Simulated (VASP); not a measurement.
Computed with PBE GGA with D3 dispersion (zero damping), VASP's PBE PAW potentials (set 64) (plane waves; VASP).

VASP ran on this input.

File KPOINTS:
```
Automatic mesh
0
G
 8 8 8
```

POSCAR:
```
CuI
1
    0.0000000000     2.9664852472     2.9664852472
    2.9664852472     0.0000000000     2.9664852472
    2.9664852472     2.9664852472     0.0000000000
Cu I
1 1
Direct
  0.0000000000   0.0000000000   0.0000000000
  0.2500000000   0.2500000000   0.2500000000
```

INCAR:
```
! general
SYSTEM  = CuI
PREC    = Accurate
ENCUT   = 520
LREAL   = .False.
LASPH   = .True.

! electronic loop
EDIFF   = 1E-7
NELM    = 100
ALGO    = Normal
LMAXMIX = 4

! smearing
ISMEAR  = 0
SIGMA   = 0.05

! functional
GGA     = PE
IVDW    = 11

! ions
ISIF    = 2

! output
LWAVE   = .False.
LCHARG  = .False.
```

POTCAR, in this order: Cu I (PBE.64 set). Program: vasp_std.

Output of the run:

**OUTCAR**
```
 ion  position               nearest neighbor table
   1  0.000  0.000  0.000-   2 2.57   2 2.57   2 2.57   2 2.57
   2  0.250  0.250  0.250-   1 2.57   1 2.57   1 2.57   1 2.57
  LATTYP: Found a face centered cubic cell.
 ALAT       =     5.9329704944
 Subroutine PRICEL returns:
 Original cell was already a primitive cell.
 Subroutine GETGRP returns: Found 24 space group operations
The static configuration has the point symmetry T_d .
The dynamic configuration has the point symmetry T_d .
 Subroutine INISYM returns: Found 24 space group operations
 Subroutine IBZKPT returns following result:
 Found     29 irreducible k-points:

 Following reciprocal coordinates:
            Coordinates               Weight
  0.000000  0.000000  0.000000      1.000000
  0.125000  0.000000  0.000000      8.000000
  0.250000  0.000000  0.000000      8.000000
  0.375000  0.000000  0.000000      8.000000
  0.500000  0.000000  0.000000      4.000000
  0.125000  0.125000  0.000000      6.000000
  0.250000  0.125000  0.000000     24.000000
  0.375000  0.125000  0.000000     24.000000
  0.500000  0.125000  0.000000     24.000000
 -0.375000  0.125000  0.000000     24.000000
 -0.250000  0.125000  0.000000     24.000000
 -0.125000  0.125000  0.000000     12.000000
  0.250000  0.250000  0.000000      6.000000
  0.375000  0.250000  0.000000     24.000000
  0.500000  0.250000  0.000000     24.000000
 -0.375000  0.250000  0.000000     24.000000
 -0.250000  0.250000  0.000000     12.000000
  0.375000  0.375000  0.000000      6.000000
  0.500000  0.375000  0.000000     24.000000
 -0.375000  0.375000  0.000000     12.000000
  0.500000  0.500000  0.000000      3.000000
  0.375000  0.250000  0.125000     24.000000
  0.500000  0.250000  0.125000     48.000000
 -0.375000  0.250000  0.125000     24.000000
  0.500000  0.375000  0.125000     24.000000
 -0.375000  0.375000  0.125000     48.000000
 -0.250000  0.375000  0.125000     24.000000
 -0.375000  0.500000  0.125000     12.000000
 -0.250000  0.500000  0.250000      6.000000
   k-points           NKPTS =     29   k-points in BZ     NKDIM =     29   number of bands    NBANDS=     13
   number of dos      NEDOS =    301   number of ions     NIONS =      2
   total plane-waves  NPLWV =  32768
   dimension x,y,z NGX =    32 NGY =   32 NGZ =   32
   dimension x,y,z NGXF=    64 NGYF=   64 NGZF=   64
   ions per type =               1   1
   PREC   = accura    normal or accurate (medium, high low for compatibility)
   ISTART =      0    job   : 0-new  1-cont  2-samecut
   ICHARG =      2    charge: 1-file 2-atom 10-const
   ISPIN  =      1    spin polarized calculation?
   LNONCOLLINEAR =      F non collinear calculations
   LSORBIT =      F    spin-orbit coupling
   INIWAV =      1    electr: 0-lowe 1-rand  2-diag
   ENCUT  =  520.0 eV  38.22 Ry    6.18 a.u.   7.80  7.80  7.80*2*pi/ulx,y,z
   NELM   =    100;   NELMIN=  2; NELMDL= -5     # of ELM steps
   EDIFF  = 0.1E-06   stopping-criterion for ELM
   LREAL  =      F    real-space projection
   NLSPLINE    = F    spline interpolate recip. space projectors
   LMAXMIX     =    4 max onsite mixed and CHGCAR
   VOSKOWN=      0    Vosko Wilk Nusair interpolation
   EDIFFG = 0.1E-05   stopping-criterion for IOM
   NSW    =      0    number of steps for IOM
   NBLOCK =      1;   KBLOCK =      1    inner block; outer block
   IBRION =     -1    ionic relax: 0-MD 1-quasi-New 2-CG
   NFREE  =      0    steps in history (QN), initial steepest desc. (CG)
   ISIF   =      2    stress and relaxation
   ISYM   =      2    0-nonsym 1-usesym 2-fastsym
   TEIN   =    0.0    initial temperature
   TEBEG  =    0.0;   TEEND  =   0.0 temperature during run
   SMASS  =  -3.00    Nose mass-parameter (am)
...
```

### OSZICAR
```
       N       E                     dE             d eps       ncg     rms          rms(c)
DAV:   1     0.112053583007E+03    0.11205E+03   -0.81495E+03   754   0.154E+03
DAV:   2     0.312292610957E+01   -0.10893E+03   -0.10197E+03   754   0.281E+02
DAV:   3    -0.549556833919E+01   -0.86185E+01   -0.84624E+01  1068   0.864E+01
DAV:   4    -0.577307177649E+01   -0.27750E+00   -0.27735E+00   898   0.139E+01
DAV:   5    -0.578047456400E+01   -0.74028E-02   -0.74023E-02  1079   0.239E+00    0.583E+00
DAV:   6    -0.569362847935E+01    0.86846E-01   -0.40782E+00   798   0.600E+01    0.376E+00
DAV:   7    -0.552250102866E+01    0.17113E+00   -0.92840E-01   829   0.358E+01    0.190E+00
DAV:   8    -0.552510979834E+01   -0.26088E-02   -0.58027E-02  1120   0.424E+00    0.527E-01
DAV:   9    -0.552126143316E+01    0.38484E-02   -0.18610E-02   944   0.444E+00    0.153E-01
DAV:  10    -0.552143219479E+01   -0.17076E-03   -0.83462E-04   922   0.293E-01    0.837E-02
DAV:  11    -0.552148335901E+01   -0.51164E-04   -0.49627E-04   950   0.712E-01    0.346E-02
DAV:  12    -0.552148001904E+01    0.33400E-05   -0.53037E-05  1206   0.159E-01    0.302E-02
DAV:  13    -0.552147905530E+01    0.96375E-06   -0.21200E-06  1146   0.263E-02    0.181E-02
DAV:  14    -0.552147781825E+01    0.12370E-05   -0.84644E-06  1053   0.969E-02    0.316E-03
DAV:  15    -0.552147830013E+01   -0.48187E-06   -0.13855E-06   819   0.766E-03    0.457E-03
DAV:  16    -0.552147829205E+01    0.80743E-08   -0.34822E-08   477   0.238E-03
   1 F= -.61004887E+01 E0= -.61004887E+01  d E =-.107618E-10
```

File OUTCAR:
```
------------------------ aborting loop because EDIFF is reached ----------------------------------------
 Edisp (eV)   -0.57901
  FORCE on cell =-STRESS in cart. coord.  units (eV):
  Direction    XX          YY          ZZ          XY          YZ          ZX
  --------------------------------------------------------------------------------------
  Total       0.48114     0.48114     0.48114     0.00000     0.00000    -0.00000
  in kB      14.76459    14.76459    14.76459     0.00000     0.00000    -0.00000
  external pressure =       14.76 kB  Pullay stress =        0.00 kB
  volume of cell :       52.21
      direct lattice vectors                 reciprocal lattice vectors
     0.000000000  2.966485247  2.966485247    -0.168549633  0.168549633  0.168549633
     2.966485247  0.000000000  2.966485247     0.168549633 -0.168549633  0.168549633
     2.966485247  2.966485247  0.000000000     0.168549633  0.168549633 -0.168549633
  FREE ENERGIE OF THE ION-ELECTRON SYSTEM (eV)
  ---------------------------------------------------
  free  energy   TOTEN  =        -6.1004887239 eV

  energy  without entropy=       -6.1004887238  energy(sigma->0) =       -6.10048872
```
(Selected blocks of OUTCAR.)

The compound is CuI in the zinc blende structure. This cell is one point of a volume scan, at 0.97 of the reference volume.
